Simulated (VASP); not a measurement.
These are vdW-DF2, VASP's PBE PAW potentials (set 64) (plane waves; VASP 6.6.1) values and carry that method's errors.

VASP input:

**INCAR**
```
LWAVE = .False.
LREAL = .False.
ISIF = 3   ! ions, shape and volume
SIGMA = 0.05   ! width (eV)
NSW = 60
ZAB_VDW = -1.8867
AGGAC = 0.0
ALGO = Normal   ! blocked Davidson
ISMEAR = 0   ! Gaussian
PREC = Accurate
EDIFF = 1E-6   ! SCF stop (eV)
EDIFFG = -0.02   ! ionic stop
IBRION = 2
LCHARG = .False.
LASPH = .True.   ! aspherical one-centre terms
ENCUT = 520   ! plane-wave cut-off (eV)
LUSE_VDW = .True.
SYSTEM = BN
GGA = ML
NELM = 100
```

POSCAR:
```
BN
1.0
  1.2520000000  -2.1685280000   0.0000000000
  1.2520000000   2.1685280000   0.0000000000
  0.0000000000   0.0000000000   6.6600000000
B N
2 2
Cart
  1.2520000000   0.7228441124   1.6650000000
  1.2520000000  -0.7228441124   4.9950000000
  1.2520000000  -0.7228441124   1.6650000000
  1.2520000000   0.7228441124   4.9950000000
```

### KPOINTS
```
Automatic mesh
0
Gamma
9 9 3
0 0 0
```

POTCAR, in this order: B N (PBE.64 set). Program: vasp_std.

Output of the run:

OSZICAR:
```
       N       E                     dE             d eps       ncg     rms          rms(c)
DAV:   1     0.735136541084E+02    0.73514E+02   -0.84148E+03   576   0.123E+03
DAV:   2    -0.295434395611E+02   -0.10306E+03   -0.94942E+02   816   0.273E+02
DAV:   3    -0.343275573644E+02   -0.47841E+01   -0.47510E+01   736   0.635E+01
DAV:   4    -0.343841556351E+02   -0.56598E-01   -0.56559E-01   704   0.717E+00
DAV:   5    -0.343851692280E+02   -0.10136E-02   -0.10135E-02   732   0.926E-01    0.124E+01
DAV:   6    -0.303332974967E+02    0.40519E+01   -0.11561E+01   660   0.284E+01    0.503E+00
DAV:   7    -0.300628857278E+02    0.27041E+00   -0.64603E-01   696   0.721E+00    0.326E+00
DAV:   8    -0.299736930429E+02    0.89193E-01   -0.51083E-01   692   0.535E+00    0.464E-01
DAV:   9    -0.299667556917E+02    0.69374E-02   -0.20742E-02   708   0.129E+00    0.256E-01
DAV:  10    -0.299673256429E+02   -0.56995E-03   -0.18539E-03   708   0.502E-01    0.508E-02
DAV:  11    -0.299673649259E+02   -0.39283E-04   -0.35337E-04   740   0.167E-01    0.348E-02
DAV:  12    -0.299673484172E+02    0.16509E-04   -0.11299E-04   716   0.957E-02    0.487E-03
DAV:  13    -0.299673486534E+02   -0.23625E-06   -0.23977E-06   692   0.158E-02
   1 F= -.29967349E+02 E0= -.29967349E+02  d E =-.299673E+02
       N       E                     dE             d eps       ncg     rms          rms(c)
DAV:   1    -0.299993756618E+02   -0.32027E-01   -0.20212E+00   648   0.151E+01    0.174E+00
DAV:   2    -0.299474307684E+02    0.51945E-01   -0.12953E-01   692   0.333E+00    0.584E-01
DAV:   3    -0.299450014908E+02    0.24293E-02   -0.12688E-02   696   0.912E-01    0.232E-01
DAV:   4    -0.299441594684E+02    0.84202E-03   -0.16510E-03   732   0.377E-01    0.970E-02
DAV:   5    -0.299440227109E+02    0.13676E-03   -0.35906E-04   748   0.157E-01    0.282E-02
DAV:   6    -0.299440200905E+02    0.26205E-05   -0.27491E-05   724   0.531E-02    0.795E-03
DAV:   7    -0.299440202476E+02   -0.15713E-06   -0.63628E-07   440   0.860E-03
   2 F= -.29944020E+02 E0= -.29944020E+02  d E =0.233284E-01
       N       E                     dE             d eps       ncg     rms          rms(c)
DAV:   1    -0.300007978957E+02   -0.56778E-01   -0.82722E-01   644   0.985E+00    0.111E+00
DAV:   2    -0.299801291371E+02    0.20669E-01   -0.49654E-02   700   0.209E+00    0.381E-01
DAV:   3    -0.299790695792E+02    0.10596E-02   -0.53735E-03   668   0.594E-01    0.149E-01
DAV:   4    -0.299787400095E+02    0.32957E-03   -0.67210E-04   724   0.244E-01    0.635E-02
DAV:   5    -0.299786916069E+02    0.48403E-04   -0.14285E-04   720   0.100E-01    0.187E-02
DAV:   6    -0.299786898146E+02    0.17923E-05   -0.11437E-05   700   0.343E-02    0.471E-03
DAV:   7    -0.299786897914E+02    0.23209E-07   -0.24004E-07   384   0.535E-03
   3 F= -.29978690E+02 E0= -.29978690E+02  d E =-.113411E-01
       N       E                     dE             d eps       ncg     rms          rms(c)
DAV:   1    -0.299786925415E+02   -0.27269E-05   -0.10825E-04   672   0.112E-01    0.126E-02
DAV:   2    -0.299786904518E+02    0.20897E-05   -0.62737E-06   700   0.235E-02    0.443E-03
DAV:   3    -0.299786903001E+02    0.15169E-06   -0.62670E-07   336   0.673E-03
   4 F= -.29978690E+02 E0= -.29978690E+02  d E =-.113416E-01
       N       E                     dE             d eps       ncg     rms          rms(c)
DAV:   1    -0.299824932745E+02   -0.38028E-02   -0.78759E-02   576   0.249E+00    0.243E-01
DAV:   2    -0.299804163856E+02    0.20769E-02   -0.34960E-03   636   0.528E-01    0.971E-02
DAV:   3    -0.299800205205E+02    0.39587E-03   -0.77591E-04   692   0.211E-01    0.388E-02
DAV:   4    -0.299799608184E+02    0.59702E-04   -0.14218E-04   724   0.101E-01    0.121E-02
DAV:   5    -0.299799562659E+02    0.45526E-05   -0.18160E-05   704   0.377E-02    0.524E-03
DAV:   6    -0.299799563258E+02   -0.59892E-07   -0.11101E-06   476   0.115E-02
   5 F= -.29979956E+02 E0= -.29979956E+02  d E =-.126603E-02
       N       E                     dE             d eps       ncg     rms          rms(c)
DAV:   1    -0.300055728988E+02   -0.25617E-01   -0.69939E-01   576   0.739E+00    0.724E-01
DAV:   2    -0.299870493562E+02    0.18524E-01   -0.30759E-02   632   0.157E+00    0.289E-01
DAV:   3    -0.299834771972E+02    0.35722E-02   -0.70155E-03   692   0.633E-01    0.115E-01
DAV:   4    -0.299829314019E+02    0.54580E-03   -0.12905E-03   724   0.306E-01    0.368E-02
DAV:   5    -0.299828906891E+02    0.40713E-04   -0.17237E-04   700   0.115E-01    0.158E-02
DAV:   6    -0.299828875443E+02    0.31448E-05   -0.11478E-05   708   0.355E-02    0.301E-03
DAV:   7    -0.299828874727E+02    0.71566E-07   -0.27885E-07   372   0.509E-03
   6 F= -.29982887E+02 E0= -.29982887E+02  d E =-.419717E-02
       N       E                     dE             d eps       ncg     rms          rms(c)
DAV:   1    -0.300742548211E+02   -0.91367E-01   -0.27060E+00   576   0.145E+01    0.142E+00
DAV:   2    -0.300017898428E+02    0.72465E-01   -0.11743E-01   624   0.306E+00    0.569E-01
DAV:   3    -0.299875580085E+02    0.14232E-01   -0.28096E-02   692   0.126E+00    0.227E-01
DAV:   4    -0.299853796378E+02    0.21784E-02   -0.52013E-03   724   0.612E-01    0.751E-02
DAV:   5    -0.299852024786E+02    0.17716E-03   -0.74618E-04   692   0.237E-01    0.315E-02
DAV:   6    -0.299851841880E+02    0.18291E-04   -0.50500E-05   704   0.734E-02    0.569E-03
DAV:   7    -0.299851839289E+02    0.25908E-06   -0.97162E-07   436   0.979E-03
   7 F= -.29985184E+02 E0= -.29985184E+02  d E =-.649363E-02
```

### OUTCAR
```
------------------------ aborting loop because EDIFF is reached ----------------------------------------
  FORCE on cell =-STRESS in cart. coord.  units (eV):
  Direction    XX          YY          ZZ          XY          YZ          ZX
  --------------------------------------------------------------------------------------
  Total       -0.0048361     -0.0048361     -0.0003489      0.0000000     -0.0000000      0.0000000
  in kB       -0.2033218     -0.2033219     -0.0146694      0.0000000     -0.0000000      0.0000000
  external PRESSURE =      -0.1404377 kB  Pullay stress =       0.0000000 kB
  volume of cell :       38.11
      direct lattice vectors                 reciprocal lattice vectors
     1.260527422 -2.183297936  0.000000000     0.396659360 -0.229011346  0.000000000
     1.260527422  2.183297936  0.000000000     0.396659360  0.229011346  0.000000000
     0.000000000  0.000000000  6.923568947    -0.000000000  0.000000000  0.144434179
  FREE ENERGIE OF THE ION-ELECTRON SYSTEM (eV)
  ---------------------------------------------------
  free  energy   TOTEN  =       -29.9851839289 eV

  energy  without entropy=      -29.9851839289  energy(sigma->0) =      -29.98518393

 reached required accuracy - stopping structural energy minimisation
```
(Selected blocks of OUTCAR.)

**CONTCAR**
```
BN
   1.00000000000000
     1.2605274217596589   -2.1832979356647555    0.0000000000000000
     1.2605274217596589    2.1832979356647555    0.0000000000000000
     0.0000000000000000    0.0000000000000000    6.9235689467617849
  B               N
     2     2
Direct
     0.3333330000000032    0.6666669999999968    0.2500000000000000
     0.6666669999999968    0.3333330000000032    0.7500000000000000
     0.6666669999999968    0.3333330000000032    0.2500000000000000
     0.3333330000000032    0.6666669999999968    0.7500000000000000
```

OUTCAR:
```
 val. band max:        1.7486026200   @ k =   0.3333   0.3333   0.3333

 cond. band min:       6.2783027235   @ k =   0.4444   0.1111   0.0000


 Fermi energy:         1.9616846438

 k-point     1 :       0.0000    0.0000    0.0000
  band No.  band energies     occupation
      1     -15.7328      2.00000
      2     -15.5115      2.00000
      3      -4.1347      2.00000
      4      -2.3151      2.00000
      5       0.2669      2.00000
      6       0.2670      2.00000
      7       0.2919      2.00000
      8       0.2920      2.00000
      9       6.4941      0.00000
     10      11.2797      0.00000
     11      13.2745      0.00000
     12      13.2746      0.00000

 k-point     2 :       0.1111   -0.0000    0.0000
  band No.  band energies     occupation
      1     -15.5011      2.00000
      2     -15.2865      2.00000
      3      -3.8113      2.00000
      4      -2.0240      2.00000
      5      -0.6349      2.00000
      6      -0.6173      2.00000
      7      -0.1480      2.00000
      8      -0.1183      2.00000
      9       6.9147      0.00000
     10      11.1946      0.00000
     11      12.9967      0.00000
     12      13.2844      0.00000

 k-point     3 :       0.2222   -0.0000    0.0000
  band No.  band energies     occupation
      1     -14.8323      2.00000
      2     -14.6384      2.00000
      3      -2.8654      2.00000
      4      -2.7171      2.00000
      5      -2.6858      2.00000
      6      -1.1857      2.00000
      7      -1.0375      2.00000
      8      -1.0004      2.00000
      9       7.9963      0.00000
     10      10.5723      0.00000
     11      11.5836      0.00000
     12      12.5055      0.00000

 k-point     4 :       0.3333    0.0000    0.0000
  band No.  band energies     occupation
      1     -13.8387      2.00000
      2     -13.6840      2.00000
      3      -5.0031      2.00000
      4      -4.9497      2.00000
      5      -1.8658      2.00000
      6      -1.8235      2.00000
...
```

Energy and stress use the plane-wave basis of the starting cell.

The compound is BN in the hex structure. This run relaxes it. Symmetry was kept, so distortions that lower it aren't found. The band edges are those on the 9 × 9 × 3 mesh, which misses the M point, so the true gap can be narrower.
